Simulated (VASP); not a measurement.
Calculation: PBEsol GGA, VASP's PBE PAW potentials (set 64) (plane waves; VASP).

VASP ran on this input.

INCAR:
```
ALGO=Normal
EDIFF=1E-7
ENCUT=400
GGA=PS
ISIF=2
ISMEAR=-5
LASPH=T
LCHARG=T
LEFG=T
LMAXMIX=6
LORBIT=11
LREAL=F
LWAVE=F
NEDOS=601
NELM=100
PREC=Accurate
SYSTEM=Be3HgTe4
```

### KPOINTS
```
Automatic mesh
0
Gamma
4 4 7
0 0 0
```

File POSCAR:
```
Be3HgTe4
1
   -0.0224083414     5.8390549891     5.8856695283
    5.8390549891    -0.0224083414     5.8856695283
    2.9083233238     2.9083233238     0.0000000000
Hg Te Be
1 4 3
Direct
  0.9959553259   0.9959553259   0.0080893481
  0.1480569903   0.1480569903   0.2038860192
  0.1352509089   0.5949674488   0.2697816423
  0.5949674488   0.1352509089   0.2697816423
  0.6247892708   0.6247892708   0.2504214582
  0.9995753354   0.5015647642   0.9988599004
  0.5015647642   0.9995753354   0.9988599004
  0.4998399556   0.4998399556   0.0003200889
```

POTCAR, in this order: Hg Te Be (PBE.64 set). Program: vasp_std.

What VASP printed:

**OSZICAR**
```
       N       E                     dE             d eps       ncg     rms          rms(c)
DAV:   1     0.184885655790E+03    0.18489E+03   -0.14461E+04  1924   0.109E+03
DAV:   2    -0.157141022852E+02   -0.20060E+03   -0.19681E+03  2292   0.223E+02
DAV:   3    -0.289854671384E+02   -0.13271E+02   -0.13217E+02  2494   0.640E+01
DAV:   4    -0.292262268527E+02   -0.24076E+00   -0.24054E+00  2686   0.824E+00
DAV:   5    -0.292289367658E+02   -0.27099E-02   -0.27089E-02  2544   0.937E-01    0.109E+01
DAV:   6    -0.285458582685E+02    0.68308E+00   -0.15673E+00  2250   0.154E+01    0.804E+00
DAV:   7    -0.284797841046E+02    0.66074E-01   -0.10286E+00  2370   0.549E+00    0.343E+00
DAV:   8    -0.284705923283E+02    0.91918E-02   -0.18116E-01  2176   0.419E+00    0.117E+00
DAV:   9    -0.284709362666E+02   -0.34394E-03   -0.21427E-02  2334   0.163E+00    0.418E-01
DAV:  10    -0.284707770554E+02    0.15921E-03   -0.17385E-03  2314   0.329E-01    0.205E-01
DAV:  11    -0.284705990192E+02    0.17804E-03   -0.14834E-03  2296   0.327E-01    0.447E-02
DAV:  12    -0.284706272150E+02   -0.28196E-04   -0.26462E-04  2264   0.981E-02    0.405E-02
DAV:  13    -0.284706304612E+02   -0.32462E-05   -0.82679E-06  2508   0.153E-02    0.271E-02
DAV:  14    -0.284706270003E+02    0.34609E-05   -0.24203E-05  2114   0.488E-02    0.829E-03
DAV:  15    -0.284706275398E+02   -0.53943E-06   -0.34866E-06  2166   0.123E-02    0.655E-03
DAV:  16    -0.284706275629E+02   -0.23171E-07   -0.13814E-07  1618   0.195E-03
   1 F= -.28470628E+02 E0= -.28470628E+02  d E =0.000000E+00
```

**OUTCAR**
```
------------------------ aborting loop because EDIFF is reached ----------------------------------------
  FORCE on cell =-STRESS in cart. coord.  units (eV):
  Direction    XX          YY          ZZ          XY          YZ          ZX
  --------------------------------------------------------------------------------------
  Total       -0.0711083     -0.0711083     -0.0128388      0.0266801     -0.0000000     -0.0000000
  in kB       -0.5677489     -0.5677489     -0.1025085      0.2130214     -0.0000000     -0.0000000
  external PRESSURE =      -0.4126687 kB  Pullay stress =       0.0000000 kB
  volume of cell :      200.67
      direct lattice vectors                 reciprocal lattice vectors
    -0.022408341  5.839054989  5.885669528    -0.085302931  0.085302931  0.084952102
     5.839054989 -0.022408341  5.885669528     0.085302931 -0.085302931  0.084952102
     2.908323324  2.908323324  0.000000000     0.171920362  0.171920362 -0.169904205
 POSITION                                       TOTAL-FORCE (eV/Angst)
 -----------------------------------------------------------------------------------
      5.81665      5.81665     11.72373        -0.000000     -0.000000     -0.024171
      1.45416      1.45416      1.74283         0.000000      0.000000      0.016606
      4.25563      1.56102      4.29782        -0.007366      0.007366      0.007285
      1.56102      4.25563      4.29782         0.007366     -0.007366      0.007285
      4.36248      4.36248      7.35461         0.000000      0.000000      0.006327
      5.81127      8.73034      8.83521        -0.005302      0.005302     -0.008218
      8.73034      5.81127      8.83521         0.005302     -0.005302     -0.008218
      2.90832      2.90832      5.88379         0.000000      0.000000      0.003103
 -----------------------------------------------------------------------------------
    total drift:                                0.000000      0.000000      0.000446
  FREE ENERGIE OF THE ION-ELECTRON SYSTEM (eV)
  ---------------------------------------------------
  free  energy   TOTEN  =       -28.4706275629 eV

  energy  without entropy=      -28.4706275629  energy(sigma->0) =      -28.47062756

 total charge

# of ion       s       p       d       tot
------------------------------------------
    1        0.763   0.511   9.344  10.619
    2        1.348   2.098   0.041   3.487
    3        1.342   2.087   0.035   3.464
    4        1.342   2.087   0.035   3.464
    5        1.335   2.076   0.024   3.435
    6        0.362   0.533   0.000   0.896
    7        0.362   0.533   0.000   0.896
    8        0.355   0.504   0.000   0.859
--------------------------------------------------
tot          7.210  10.430   9.479  27.119

 Electric field gradients after diagonalization (V/A^2)
 (convention: |V_zz| > |V_xx| > |V_yy|)
----------------------------------------------------------------------
 ion       V_xx      V_yy      V_zz     asymmetry (V_yy - V_xx)/ V_zz
----------------------------------------------------------------------
   1     -59.001   -12.120    71.121       0.659
   2     -24.397   -15.284    39.681       0.230
   3     -27.557   -18.193    45.749       0.205
   4     -27.557   -18.193    45.749       0.205
   5       8.237     4.123   -12.360       0.333
   6      -0.583    -0.315     0.898       0.297
   7      -0.583    -0.315     0.898       0.297
   8       0.394     0.392    -0.785       0.003
```
(Selected blocks of OUTCAR.)

**OUTCAR**
```
 val. band max:        4.8296295383   @ k =   0.0000   0.0000   0.0000

 cond. band min:       5.6793343325   @ k =   0.0000   0.0000   0.0000


 Fermi energy:         4.8485014817

 k-point     1 :       0.0000    0.0000    0.0000
  band No.  band energies     occupation
      1      -7.8937      2.00000
      2      -6.7912      2.00000
      3      -6.7005      2.00000
      4      -6.3302      2.00000
      5      -2.6036      2.00000
      6      -2.4854      2.00000
      7      -2.4089      2.00000
      8      -2.3147      2.00000
      9      -2.2269      2.00000
     10      -1.5865      2.00000
     11      -0.9382      2.00000
     12      -0.6618      2.00000
     13       1.7060      2.00000
     14       1.7282      2.00000
     15       2.8791      2.00000
     16       3.0676      2.00000
     17       3.1446      2.00000
     18       3.3650      2.00000
     19       4.3086      2.00000
     20       4.4394      2.00000
     21       4.8296      2.00000
     22       5.6793      0.00000
     23       6.5270      0.00000
     24       6.8529      0.00000
     25       7.0006      0.00000
     26       7.0545      0.00000

 k-point     2 :       0.2500   -0.0000    0.0000
  band No.  band energies     occupation
      1      -7.7762      2.00000
      2      -6.9647      2.00000
      3      -6.6761      2.00000
      4      -6.3921      2.00000
      5      -2.6063      2.00000
      6      -2.5947      2.00000
      7      -2.4529      2.00000
      8      -2.3542      2.00000
      9      -2.2280      2.00000
     10      -1.2206      2.00000
     11      -0.5184      2.00000
     12      -0.3478      2.00000
     13       1.3783      2.00000
     14       1.8606      2.00000
     15       2.3436      2.00000
     16       2.7425      2.00000
     17       3.0794      2.00000
     18       3.2147      2.00000
     19       3.3252      2.00000
     20       4.2445      2.00000
     21       4.6505      2.00000
     22       6.4098      0.00000
...
```

The band edges printed are the highest filled and lowest empty levels on this k-mesh only. Both lie at Γ, which the mesh contains, so the gap between them is direct on this mesh.

Spin-orbit coupling is left out, though it shifts the bands of the heavy elements here.

The structure was generated: Be3HgTe4 was put into an ordered model structure (Amm2), which need not be its known phase. It was relaxed first.
